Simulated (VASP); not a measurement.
# SrBi2O6 (P1) in VASP: further runs, part 2 of 2

VASP 6.6.1. The steps go on from the part before.

## 3. Single point, PBE

INCAR reads:

```
SYSTEM = SrBi2O6
PREC = Accurate
ENCUT = 520
EDIFF = 1E-6
ISMEAR = -1
SIGMA = 0.1
LREAL = .False.
LASPH = .True.
NELM = 100
ALGO = Normal
ISIF = 2
LWAVE = .False.
LCHARG = .False.
GGA = PE
NELECT = 77.0
NBANDS = 48
```

KPOINTS reads:

```
regular mesh
0
Gamma
  3 3 3
  0 0 0
```

POSCAR reads:

```
SrBi2O6
1.0
    2.7470320000      4.7894400000      0.0127360000
   -2.7175460000      4.7724160000      0.0230580000
   -0.0099490000      0.0199170000      5.3133420000
Sr Bi O
1 2 6
Direct
    1.0223065520     -0.0174406119      1.0004500086
    0.3534105695      0.3199972600      0.4999366625
    0.6730818718      0.6582125155      0.5008193647
    0.6704303571      0.3652817388      0.2727627419
    0.0131569738      0.6720425037      0.2971364307
    0.3837330820      0.9858141842      0.2482322561
    0.0256017802      0.3145491429      0.6925464353
    0.3602362475      0.6130782733      0.7560649535
    0.6608925969     -0.0399467000      0.7166656998
```

Potentials or basis: VASP PAW PBE potentials, release 64 (Sr_sv, Bi_d, O).

Launch:

```bash
cat potpaw_PBE.64/Sr_sv/POTCAR potpaw_PBE.64/Bi_d/POTCAR potpaw_PBE.64/O/POTCAR > POTCAR
mpirun -np 1 vasp_std > vasp.out
```

OUTCAR:

```text
SYSTEM = SrBi2O6
   PREC = Accurate
   ENCUT = 520
   EDIFF = 1E-6
   ISMEAR = -1
   LREAL = .False.
   LASPH = .True.
   NELM = 100
   ISIF = 2
   GGA = PE
   NELECT = 77.0

 ion  position               nearest neighbor table
   1  0.022  0.983  0.000-   5 2.33   8 2.34   6 2.40   7 2.45   4 2.48   9 2.56   3 4.08   3 4.08
                             2 4.09   2 4.13   3 4.14   2 4.14   2 4.14   2 4.15   3 4.16   2 4.17
   2  0.353  0.320  0.500-   7 2.09   8 2.13   9 2.17   5 2.17   6 2.22   4 2.24   3 3.13   3 3.15
                             3 3.24   1 4.09   1 4.13   1 4.14   1 4.14   1 4.15   1 4.17
   3  0.673  0.658  0.501-   9 2.00   4 2.03   7 2.16   6 2.16   5 2.20   8 2.30   2 3.13   2 3.15
                             2 3.24   1 4.08   1 4.08   1 4.14   1 4.16   1 4.17   1 4.19
   4  0.670  0.365  0.273-   3 2.03   2 2.24   1 2.48
   5  0.013  0.672  0.297-   2 2.17   3 2.20   1 2.33
   6  0.384  0.986  0.248-   3 2.16   2 2.22   1 2.40
   7  0.026  0.315  0.693-   2 2.09   3 2.16   1 2.45
   8  0.360  0.613  0.756-   2 2.13   3 2.30   1 2.34
   9  0.661  0.960  0.717-   3 2.00   2 2.17   1 2.56

  LATTYP: Found a triclinic cell.
 ALAT       =     5.4646142662
 B/A-ratio  =     1.7318187192
 C/A-ratio  =     1.3989971733
 COS(alpha) =     0.0007455860
 COS(beta)  =     0.3638771474
 COS(gamma) =     0.8630133919

  Lattice vectors:

 A1 = (   5.4645780000,   0.0170240000,  -0.0103220000)
 A2 = (   8.1821240000,  -4.7553920000,  -0.0333800000)
 A3 = (   2.7569810000,   4.7695230000,  -5.3006060000)

Analysis of symmetry for initial positions (statically):
=====================================================================
 Subroutine PRICEL returns:
 Original cell was already a primitive cell.

 Routine SETGRP: Setting up the symmetry group for a
 triclinic supercell.

 Subroutine GETGRP returns: Found  1 space group operations
 (whereof  1 operations were pure point group operations)
 out of a pool of  2 trial point group operations.

The static configuration has the point symmetry C_1 .

Analysis of symmetry for dynamics (positions and initial velocities):
=====================================================================
 Subroutine PRICEL returns:
 Original cell was already a primitive cell.

 Routine SETGRP: Setting up the symmetry group for a
 triclinic supercell.

 Subroutine GETGRP returns: Found  1 space group operations
 (whereof  1 operations were pure point group operations)
 out of a pool of  2 trial point group operations.

The dynamic configuration has the point symmetry C_1 .

 Subroutine INISYM returns: Found  1 space group operations
 (whereof  1 operations are pure point group operations),
 and found     1 'primitive' translations

----------------------------------------------------------------------------------------

                                     Primitive cell

  volume of cell :     138.8113

  direct lattice vectors                    reciprocal lattice vectors
     2.747032000  4.789440000  0.012736000     0.182672603  0.104019076 -0.000047868
    -2.717546000  4.772416000  0.023058000    -0.183325719  0.105150291 -0.000737424
    -0.009949000  0.019917000  5.313342000     0.000357704 -0.000705647  0.188208780

  length of vectors
     5.521329779  5.491952513  5.313388644     0.210212393  0.211342013  0.188210442
[... 56 lines left out ...]
 -0.333333  0.333333  0.000000      2.000000
 -0.000000 -0.000000  0.333333      2.000000
  0.333333  0.000000  0.333333      2.000000
 -0.333333 -0.000000  0.333333      2.000000
 -0.000000  0.333333  0.333333      2.000000
  0.333333  0.333333  0.333333      2.000000
 -0.333333  0.333333  0.333333      2.000000
  0.000000 -0.333333  0.333333      2.000000
  0.333333 -0.333333  0.333333      2.000000
 -0.333333 -0.333333  0.333333      2.000000
   k-points           NKPTS =     14   k-points in BZ     NKDIM =     14   number of bands    NBANDS=     48
   number of dos      NEDOS =    301   number of ions     NIONS =      9
   total plane-waves  NPLWV =  70560
   dimension x,y,z NGX =    42 NGY =   42 NGZ =   40
   dimension x,y,z NGXF=    84 NGYF=   84 NGZF=   80
   ions per type =               1   2   6
   NGX,Y,Z   is equivalent  to a cutoff of  12.65, 12.71, 12.52 a.u.
   NGXF,Y,Z  is equivalent  to a cutoff of  25.29, 25.43, 25.03 a.u.
 SYSTEM =  SrBi2O6
   PREC   = accura    normal or accurate (medium, high low for compatibility)
   ISTART =      0    job   : 0-new  1-cont  2-samecut
   ICHARG =      2    charge: 1-file 2-atom 10-const
   ISPIN  =      1    spin polarized calculation?
   LNONCOLLINEAR =      F non collinear calculations
   LSORBIT =      F    spin-orbit coupling
   LASPH  =      T    aspherical Exc in radial PAW
   ENCUT  =  520.0 eV  38.22 Ry    6.18 a.u.  10.27 10.21  9.88*2*pi/ulx,y,z
   NELM   =    100;   NELMIN=  2; NELMDL= -5     # of ELM steps
   EDIFF  = 0.1E-05   stopping-criterion for ELM
[... 8 lines left out ...]
   TEBEG  =    0.0;   TEEND  =   0.0 temperature during run
   PSTRESS=    0.0 pullay stress
   NELECT =      77.0000    total number of electrons
   NUPDOWN=      -1.0000    fix difference up-down
   EMIN   =  10.00;   EMAX   =-10.00  energy-range for DOS
   EFERMI =   0.00;   METHOD = LEGACY
   ISMEAR =    -1;   SIGMA  =   0.10  broadening in eV -4-tet -1-fermi 0-gaus
   EFERMI_NEDOS =   21; number of points for ismear=-14 and -15
   IALGO  =     38    algorithm
   IMIX   =      4    mixing-type and parameters
     AMIX     =   0.40;   BMIX     =  1.00
     AMIX_MAG =   1.60;   BMIX_MAG =  1.00
  volume/ion in A,a.u.               =      15.42       104.08
  Fermi-wavevector in a.u.,A,eV,Ry     =   1.345128  2.541923 24.617949  1.809368
  Thomas-Fermi vector in A             =   2.473066
   LORBIT       =      0    0 simple, 1 ext, 2 COOP (PROOUT), +10 PAW based schemes
   GGA     = PE    functional components
   LHFCALC =     F    Hartree Fock is set to
   AEXX    =    0.0000 exact exchange contribution
   IVDW    =     0    specifies the selected vdW correction
   LEPSILON=     F    determine dielectric tensor
   LRPA    =     F    only Hartree local field effects (RPA)
 non-spin polarized calculation
  energy-cutoff  :      520.00
  volume of cell :      138.81
 maximum number of plane-waves:      3750
 NGX is ok and might be reduce to    42
   NGX = 21   NGY = 21   NGZ = 19

 number of electron      77.0000010 magnetization

 Free energy of the ion-electron system (eV)
  ---------------------------------------------------
  ext. energy  EPLUGINS =         0.00000000
  ---------------------------------------------------
  free energy    TOTEN  =       -45.78771840 eV

  energy without entropy =      -45.66404703  energy(sigma->0) =      -45.72588272

 E-fermi :   4.9934     XC(G=0): -10.0819

 val. band max:        4.9808901540   @ k =   0.3333   0.0000   0.3333
 cond. band min:       5.0127850784   @ k =  -0.0000   0.3333   0.0000
 fundamental gap:      0.0318949245
 Fermi energy:         4.9934109553

 k-point     1 :       0.0000    0.0000    0.0000
  band No.  band energies     occupation
      1     -28.7554      2.00000
      2     -19.4781      2.00000
      3     -19.1089      2.00000
      4     -18.9017      2.00000
      5     -18.8686      2.00000
      6     -18.8133      2.00000
[... 703 lines left out ...]
     47      11.6185      0.00000
     48      11.9583      0.00000

------------------------ aborting loop because EDIFF is reached ----------------------------------------

  FORCE on cell =-STRESS in cart. coord.  units (eV):
  Direction    XX          YY          ZZ          XY          YZ          ZX
  --------------------------------------------------------------------------------------
  -------------------------------------------------------------------------------------
  Total       21.6262788     22.5117068     17.1830917     -2.9105981      3.0456714     -1.4737447
  in kB      249.6132285    259.8329503    198.3294048    -33.5944889     35.1535217    -17.0101469
  external PRESSURE =     235.9251945 kB  Pullay stress =       0.0000000 kB

 VOLUME and BASIS-vectors are now :
 -----------------------------------------------------------------------------
  energy-cutoff  :      520.00
  volume of cell :      138.81
      direct lattice vectors                 reciprocal lattice vectors
     2.747032000  4.789440000  0.012736000     0.182672603  0.104019076 -0.000047868
    -2.717546000  4.772416000  0.023058000    -0.183325719  0.105150291 -0.000737424
    -0.009949000  0.019917000  5.313342000     0.000357704 -0.000705647  0.188208780

 POSITION                                       TOTAL-FORCE (eV/Angst)
 -----------------------------------------------------------------------------------
     -2.60888      4.79603      0.02533        -0.668668      0.004893     -0.125788
      0.09625      3.22976      2.66821        -0.514215      0.158670     -0.987728
      0.05527      6.37492      2.68477         0.701239     -0.206137     -0.429344
      0.84631      4.95969      1.46624         0.288518     -0.821089     -0.701937
     -1.79312      3.27620      1.59445         0.187433     -1.122519      0.299501
     -1.62734      6.54753      1.34656         0.292619      0.303219      0.512925
     -0.79136      1.63757      3.68732        -0.738207     -0.502257      0.646540
     -0.68401      4.66625      4.03596         0.932708      1.149023     -0.781241
     -0.80063      7.76135      3.83844        -0.481427      1.036197      1.567071
 -----------------------------------------------------------------------------------
    total drift:                                0.001738      0.000542     -0.000925

  FREE ENERGIE OF THE ION-ELECTRON SYSTEM (eV)
  ---------------------------------------------------
  free  energy   TOTEN  =       -45.7877184024 eV

  energy  without entropy=      -45.6640470337  energy(sigma->0) =      -45.72588272
```

Run time: 72 s. Hardware: 1 thread of Intel Xeon 6975P-C (Granite Rapids), shared host; peak memory 0.29 GiB.

What came out:

```yaml
Free_energy: -45.7877 eV
Largest_force: 1.939 eV/Å
Band_gap_on_the_k_mesh: none (metal or under the smearing width)
```

Forces on the atoms (eV/Å):
```
Sr  -0.669  0.005 -0.126
Bi  -0.514  0.159 -0.988
Bi   0.701 -0.206 -0.429
O    0.289 -0.821 -0.702
O    0.187 -1.123  0.300
O    0.293  0.303  0.513
O   -0.738 -0.502  0.647
O    0.933  1.149 -0.781
O   -0.481  1.036  1.567
```

Levels at points of the mesh, in eV from the Fermi level:
```csv
k point,band 35,band 36,band 37,band 38,band 39,band 40,band 41,band 42
"(0.00, 0.00, 0.00)",-2.69,-2.50,-2.35,-2.32,-0.96,0.72,3.75,5.02
```

Caveat: the k mesh is coarse (spacing up to 0.44 Å⁻¹), so the values aren't converged; the cell carries a net charge on a neutralising background, which shifts energy and pressure; the cell is charged against a uniform background, so pressure and absolute levels hang on convention; spin-orbit coupling is left out, which moves the levels of the heavy elements; an odd number of electrons without spin polarisation forces a metal; a magnetic or distorted state may lie lower.

## 4. Single point, PBE

INCAR reads:

```
ALGO = Normal
EDIFF = 1E-6
ENCUT = 520
GGA = PE
ISIF = 2
ISMEAR = -1
LASPH = T
LCHARG = F
LREAL = F
LWAVE = F
NBANDS = 48
NELECT = 77.0
NELM = 100
PREC = Accurate
SIGMA = 0.1
```

KPOINTS reads:

```
k-points
0
Gamma
  3 3 3
```

POSCAR reads:

```
SrBi2O6
1.0
    2.7470320000      4.7894400000      0.0127360000
   -2.7175460000      4.7724160000      0.0230580000
   -0.0099490000      0.0199170000      5.3133420000
Sr Bi O
1 2 6
Direct
    1.0315591776     -0.0311704743      1.0076659457
    0.3348535055      0.3197413549      0.5031113581
    0.6836455146      0.6664218748      0.4946231082
    0.6435318346      0.3744250537      0.2790466877
    0.0040564137      0.6748803305      0.3079461000
    0.4019326314      0.9690684982      0.2427961920
    0.0070894605      0.3249820388      0.7001040537
    0.4263104584      0.5803408773      0.7193126304
    0.6848687054     -0.0415738309      0.7341488881
```

Launch:

```bash
cat potpaw_PBE.64/Sr_sv/POTCAR potpaw_PBE.64/Bi_d/POTCAR potpaw_PBE.64/O/POTCAR > POTCAR
mpirun -np 1 vasp_std > vasp.out
```

Run time: 72 s. Hardware: 1 thread of Intel Xeon 6975P-C (Granite Rapids), shared host; peak memory 0.29 GiB.

Results (log left out):

* Free energy: -45.6259 eV
* Largest force: 2.462 eV/Å
* Band gap on the k mesh: none (metal or under the smearing width)

Forces on the atoms (eV/Å):
```
Sr  -0.451  0.288 -0.581
Bi   1.803  1.535 -0.676
Bi   0.009 -1.640  0.170
O    0.767 -0.026 -1.133
O    0.549  0.110 -0.794
O   -0.607  0.253  0.112
O    0.011 -0.465  1.089
O   -1.542  0.193  1.680
O   -0.538 -0.248  0.133
```

Levels at points of the mesh, in eV from the Fermi level:
| k point | band 34 | band 35 | band 36 | band 37 | band 38 | band 39 | band 40 | band 41 | band 42 | band 43 |
| --- | --- | --- | --- | --- | --- | --- | --- | --- | --- | --- |
| (0.00, 0.00, 0.00) | -2.66 | -2.59 | -2.35 | -2.32 | -2.02 | -0.95 | 1.20 | 3.75 | 4.58 | 5.61 |

Caveat: the k mesh is coarse (spacing up to 0.44 Å⁻¹), so the values aren't converged; the cell carries a net charge on a neutralising background, which shifts energy and pressure; the cell is charged against a uniform background, so pressure and absolute levels hang on convention; spin-orbit coupling is left out, which moves the levels of the heavy elements; an odd number of electrons without spin polarisation forces a metal; a magnetic or distorted state may lie lower.
